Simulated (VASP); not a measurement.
Method: PBE GGA, VASP's PBE PAW potentials (set 64) (plane waves; VASP 6.6.1).

VASP ran on this input.

**KPOINTS**
```
Regular mesh
0
G
 2 2 2
```

File POSCAR:
```
LiI
1
    0.0000000000     2.9817880000     2.9817880000
    2.9817880000     0.0000000000     2.9817880000
    2.9817880000     2.9817880000     0.0000000000
Li I
1 1
Direct
  0.0000000000   0.0000000000   0.0000000000
  0.5000000000   0.5000000000   0.5000000000
```

**INCAR**
```
# general
SYSTEM  = LiI
PREC    = Accurate
ENCUT   = 400
LREAL   = .FALSE.
LASPH   = .TRUE.

# electronic loop
EDIFF   = 1E-6
NELM    = 100
ALGO    = Normal
LMAXMIX = 4

# smearing
ISMEAR  = -1
SIGMA   = 0.05

# functional
GGA     = PE

# ions
ISIF    = 2

# output
LWAVE   = .FALSE.
LCHARG  = .FALSE.
```

POTCAR, in this order: Li_sv I (PBE.64 set). Program: vasp_std.

At this cut-off the stress carries a Pulay error, which pulls relaxed volumes low. Gaps are read on the run's mesh, which can miss a band edge. Unless said otherwise, spin-orbit coupling is left out, though it shifts the bands of the heavy elements here.

Estimate the energy per atom (σ→0), pressure, band gap (on the k-mesh).

```
Quantity                          Result
------------------------  --------------
energy per atom (σ→0)     -2.548 eV/atom
band gap (on the k-mesh)         4.34 eV
pressure                        5.18 GPa
```

**OSZICAR**
```
...
DAV:   8    -0.509541835566E+01   -0.36481E-02   -0.11527E-02    58   0.715E-01    0.906E-02
DAV:   9    -0.509537554528E+01    0.42810E-04   -0.38577E-04    60   0.148E-01    0.368E-02
DAV:  10    -0.509539833177E+01   -0.22786E-04   -0.67368E-05    58   0.741E-02    0.209E-02
DAV:  11    -0.509541330300E+01   -0.14971E-04   -0.56775E-06    84   0.249E-02    0.548E-03
DAV:  12    -0.509541475458E+01   -0.14516E-05   -0.35572E-07    49   0.523E-03    0.519E-03
DAV:  13    -0.509541300574E+01    0.17488E-05   -0.19074E-07    57   0.461E-03    0.450E-04
DAV:  14    -0.509541288699E+01    0.11875E-06   -0.18590E-08    49   0.122E-03
   1 F= -.50954129E+01 E0= -.50954129E+01  d E =-.115749E-10
```

The structure comes from a computed database's LiI entry; how it stands against other phases isn't given here. The cell was not relaxed at this level. The k-mesh is coarse (spacing up to 0.91 per Å, 2π included), so the numbers aren't converged in it. Most of the pressure comes from this mesh, not from a real compression of the crystal. The run is one of a series of settings (KPOINTS 2×2×2 Γ-centred mesh against the base run), some of them coarse on purpose.
